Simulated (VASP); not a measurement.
A convergence study with VASP on Sn (diamond): one setting is varied, all else stays as given below, so the limit is that of these other settings. The cell's lengths are 1 % over those of the tabulated start and one atom is moved, so it is off equilibrium.

```
CELL_PARAMETERS angstrom
      0.00000     3.27694     3.27694
      3.27694     0.00000     3.27694
      3.27694     3.27694     0.00000
ATOMIC_POSITIONS crystal
  Sn 0.00000 0.00000 0.00000
  Sn 0.24075 0.25925 0.25925
```

Calculation: PBEsol GGA, VASP's PBE PAW potentials (set 64) (plane waves; VASP). The tightest run used: 1000 eV cut-off, 8×8×8 Γ-centred mesh, Gaussian smearing of 0.050 eV, potentials Sn_d.

Q: The settings run are ENCUT = 150; ENCUT = 200; ENCUT = 250; ENCUT = 300; ENCUT = 350; ENCUT = 400; ENCUT = 450; ENCUT = 500; ENCUT = 550; ENCUT = 600; ENCUT = 650; ENCUT = 700; ENCUT = 750; ENCUT = 800; ENCUT = 850; ENCUT = 1000. From which on does the stress (every component) stay within 0.5 GPa of the tightest run?

A: From ENCUT = 250 on: it is off by 0.17 there and by no more than 0.5 in any finer run, while ENCUT = 200 is off by 14.57.
```csv
setting,E (eV/atom),pressure (GPa),largest force (eV/Å),plane waves,difference judged (GPa)
ENCUT = 150,-0.3673,-187.72,0.341,304,187.55
ENCUT = 200,-4.1114,-14.74,0.405,464,14.57
ENCUT = 250,-4.2221,-0.35,0.392,648,0.17
ENCUT = 300,-4.2216,-0.54,0.391,869,0.36
ENCUT = 350,-4.2205,-0.51,0.391,1058,0.33
ENCUT = 400,-4.2215,-0.23,0.391,1303,0.05
ENCUT = 450,-4.2216,-0.18,0.391,1540,0.00
ENCUT = 500,-4.2216,-0.22,0.391,1812,0.05
ENCUT = 550,-4.2217,-0.22,0.391,2085,0.04
ENCUT = 600,-4.2219,-0.19,0.391,2397,0.01
ENCUT = 650,-4.2220,-0.17,0.391,2689,0.00
ENCUT = 700,-4.2220,-0.17,0.391,2996,0.00
ENCUT = 750,-4.2220,-0.18,0.391,3306,0.00
ENCUT = 800,-4.2220,-0.18,0.391,3695,0.00
ENCUT = 850,-4.2220,-0.18,0.391,3988,0.00
ENCUT = 1000,-4.2219,-0.18,0.391,5092,0.00
```

Left out are rungs that failed or repeat a setting and relaxations that didn't move; long series are thinned to 24 rows.

The compound is Sn in the diamond structure, grey tin, stable below 13 °C. The cell was not relaxed at this level, it is distorted from the ideal structure.
